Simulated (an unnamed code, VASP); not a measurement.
# Si7H18C7 (SiC wire along [111], 14 atoms a period, H-terminated) in two plane-wave programs, part 2 of 2

Wanted: the spread between two codes on one cell, functional and k mesh. Of the first pair: The structure shown is the start of the unnamed-code relaxation below; VASP solves that cell, so the two are compared at the walk's first step.

VASP 6.6.1 and the unnamed code.

So far. Step 4 (Side by side): The forces differ by 11 meV/Å r.m.s., which is 3.8 % of the r.m.s. force of 0.304 eV/Å (both taken over all components). Step 5 (unnamed code: relaxation, PBE): This is the run of step 2 again, met here at its other cell.

**6. VASP: single point, PBE, cell relaxed in part, pair 2**

Level of this step: PBE; plane waves and PAW (Si, C, H) (VASP).

The same cell, functional, mesh and smearing now go to VASP, with its own data sets.

INCAR reads:

```
SYSTEM = Si7H18C7
PREC = Accurate
ENCUT = 600
EDIFF = 1E-06
NELM = 120
ISMEAR = -1
SIGMA = 0.05
LREAL = Auto
ALGO = Normal
GGA = PE
NBANDS = 60
LORBIT = 11
LWAVE = .FALSE.
LCHARG = .FALSE.
ISIF = 2
LASPH = .TRUE.
GGA_COMPAT = .FALSE.
EFERMI = MIDGAP
KPAR = 4
```

POSCAR reads:

```
Si7H18C7
1.0
   12.2980000000      0.0000000000      0.0000000000
    0.0000000000     12.8180000000      0.0000000000
    0.0000000000      0.0000000000      7.7375584922
Si C H
7 7 18
Direct
    0.4999848610      0.5128970523      0.0032039122
    0.3753808579      0.4438564357      0.3386618047
    0.4999848610      0.6509429971      0.3386544830
    0.6245888641      0.4438564357      0.3386618047
    0.3743488938      0.5824909073      0.6693075789
    0.4999848610      0.3737076017      0.6693277183
    0.6256208283      0.5824909073      0.6693075789
    0.4999848610      0.5128706970      0.2502851140
    0.3766138512      0.4445337161      0.5821449646
    0.4999848610      0.6495613511      0.5821351533
    0.6233558709      0.4445337161      0.5821449646
    0.3760792368      0.5815149178      0.9128896392
    0.4999848610      0.3756128838      0.9129054029
    0.6238904852      0.5815149178      0.9128896392
    0.2743275507      0.4965019484      0.2739500905
    0.3724078215      0.3335500083      0.2739722186
    0.4019019788      0.7085142725      0.2739223492
    0.5980677433      0.7085142725      0.2739223492
    0.6275619006      0.3335500083      0.2739722186
    0.7256421714      0.4965019484      0.2739500905
    0.2744021744      0.6377942838      0.6053848394
    0.4999848610      0.2629726528      0.6054502530
    0.7255675477      0.6377942838      0.6053848394
    0.3027094400      0.4036106850      0.6265954917
    0.4999848610      0.7314376653      0.6265538542
    0.6972602821      0.4036106850      0.6265954917
    0.3013878732      0.5434813500      0.9598974079
    0.3730714733      0.6625954163      0.9598847812
    0.4283004503      0.3325858793      0.9599279478
    0.5716692718      0.3325858793      0.9599279478
    0.6268982488      0.6625954163      0.9598847812
    0.6985818488      0.5434813500      0.9598974079
```

KPOINTS reads:

```
Automatic mesh
0
Gamma
1 1 11
0 0 0
```

Potentials, in the order of the species: Si, C and H (PBE family, release 64).

Command:

```
$ mpirun -np 4 vasp_std
```

The log of the run:

```text
[... set-up lines as in an earlier step ...]
 entering main loop
       N       E                     dE             d eps       ncg     rms          rms(c)
DAV:   1     0.489084672766E+03    0.48908E+03   -0.24816E+04   728   0.968E+02
DAV:   2    -0.745611470356E+02   -0.56365E+03   -0.53906E+03  1052   0.192E+02
DAV:   3    -0.180134414004E+03   -0.10557E+03   -0.10478E+03   936   0.833E+01
DAV:   4    -0.187413599340E+03   -0.72792E+01   -0.72575E+01   984   0.261E+01
[...]
DAV:  21    -0.167429590524E+03   -0.11731E-04   -0.11605E-06   776   0.307E-03    0.148E-03
DAV:  22    -0.167429594713E+03   -0.41893E-05   -0.73452E-07   656   0.216E-03    0.399E-04
DAV:  23    -0.167429595319E+03   -0.60572E-06   -0.10742E-07   768   0.951E-04
   1 F= -.16742960E+03 E0= -.16742960E+03  d E =-.106277E-20
```

From OUTCAR (step 6):

```text
  Total       -0.3125110     -0.3528381     -0.1242642      0.0000000      0.0069458      0.0000000
  in kB       -0.4105038     -0.4634761     -0.1632292      0.0000000      0.0091238      0.0000000
  external PRESSURE =      -0.3457364 kB  Pullay stress =       0.0000000 kB

 POSITION                                       TOTAL-FORCE (eV/Angst)
 -----------------------------------------------------------------------------------
      6.14881      6.57431      0.02479         0.000000     -0.003857     -0.030504
      4.61643      5.68935      2.62042        -0.011611     -0.004519     -0.013313
      6.14881      8.34379      2.62036         0.000000      0.012447     -0.014225
      7.68119      5.68935      2.62042         0.011611     -0.004519     -0.013313
      4.60374      7.46637      5.17881        -0.013672      0.006605     -0.000783
      6.14881      4.79018      5.17896         0.000000     -0.013626     -0.004113
      7.69388      7.46637      5.17881         0.013672      0.006605     -0.000783
      6.14881      6.57398      1.93660         0.000000     -0.000456      0.006714
      4.63160      5.69803      4.50438         0.022788      0.013295     -0.005445
      6.14881      8.32608      4.50430         0.000000     -0.026963     -0.006484
      7.66603      5.69803      4.50438        -0.022788      0.013295     -0.005445
      4.62502      7.45386      7.06354         0.036751     -0.021763      0.004760
      6.14881      4.81461      7.06366         0.000000      0.042486      0.005682
      7.67261      7.45386      7.06354        -0.036751     -0.021763      0.004760
[...]
-----------------------------------------------------------------------------------
    total drift:                                0.000002     -0.003803      0.003685

  FREE ENERGIE OF THE ION-ELECTRON SYSTEM (eV)
  ---------------------------------------------------
  free  energy   TOTEN  =      -167.4295953188 eV

  energy  without entropy=     -167.4295953188  energy(sigma->0) =     -167.42959532

[... 1 part as in an earlier step ...]

[... 2 further parts left out ...]
[key lines of the parts left out:]
E-fermi :  -1.9496
```

**7. Side by side**

What differs besides the data sets and the points named for the pairs above, as far as they apply: the cutoff is 420 eV in the unnamed code and 600 eV in VASP (PREC = Accurate, projectors in real space); the unnamed code's pressure holds a Pulay correction, VASP's none. Total energies have different zeros and are not compared.

The two programs side by side:

| quantity | unnamed code | VASP | difference |
| --- | --- | --- | --- |
| pressure (GPa) | 0.00 | -0.03 | +0.03 |
| gap on the k mesh (eV) | 4.865 | 4.865 | 0.000 |

The largest component of a force difference here is 20 meV/Å. A gap on the mesh is an upper bound, since the band edges may lie between its points.

**8. Summary of results**

| Item | Value |
| --- | --- |
| r.m.s. force difference (single point, PBE, start cell, pair 1) | 3.8 % of the r.m.s. force |
| difference in gap on the k mesh (single point, PBE, cell relaxed in part, pair 2) | 3.4e-4 eV |
| r.m.s. force difference (single point, PBE, cell relaxed in part, pair 2) | 9.4 meV/Å |

In words: The r.m.s. force difference is 3.8 % of the r.m.s. force (single point, PBE, start cell, pair 1), beyond the 3 % picked in this series as the mark of a large difference. How closely two codes agree says nothing of how well the functional describes the real material.

[Lines on the potential files, build, host, timing and source positions are cut from VASP's logs without a mark.]

[Logs are printed without paths, hosts, clocks, repeated set-up lines and the standing remarks that a program may print on its own settings, such as how far it seeks lower states.]

[Hosts, paths, dates, database ids (printed as entryN), source tags and the programs' standing remarks are cut or masked in the printed files.]

[VASP runs that did not converge can be left out without a line of their own.]
